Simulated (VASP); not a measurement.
Data:

```
CELL_PARAMETERS angstrom
     -1.90076     1.90076     4.70571
      1.90076    -1.90076     4.70571
      1.90076     1.90076    -4.70571
ATOMIC_POSITIONS crystal
  Ca 0.00000 0.00000 0.00000
  Co 0.25000 0.75000 0.50000
  Co 0.75000 0.25000 0.50000
  P  0.62993 0.62993 0.00000
  P  0.37007 0.37007 0.00000
```

Calculation: PBEsol GGA, VASP's PBE PAW potentials (set 64) (plane waves; VASP). Run with 480 eV cut-off, 10×10×10 Γ-centred mesh, first-order Methfessel-Paxton smearing of 0.10 eV, potentials Ca_sv Co P.

The run starts ferromagnetic, with parallel moments on both Co atoms. This primitive cell holds a single Co layer, so it can't describe the antiparallel stacking of ferromagnetic Co layers that CaCo2P2 has at low temperature.

### Question
What does the run give for the cell moment, energy per atom (σ→0), band gap (on the k-mesh) with the smallest direct gap where there is one?

### Answer

```yaml
band gap (on the k-mesh): none (metal, semimetal or under 0.01 eV)
cell_moment: 1.09 μB
energy per atom (σ→0): -6.774 eV/atom
```

### Question
Give the moment on each site (PAW-sphere projection).

### Answer

```csv
site,moment (μB)
Ca1,0.01
Co2,0.53
Co3,0.53
P4,0.01
P5,0.01
```

The structure comes from a computed database's CaCo2P2 entry (I4/mmm); how it stands against other phases isn't given here. It was relaxed first.
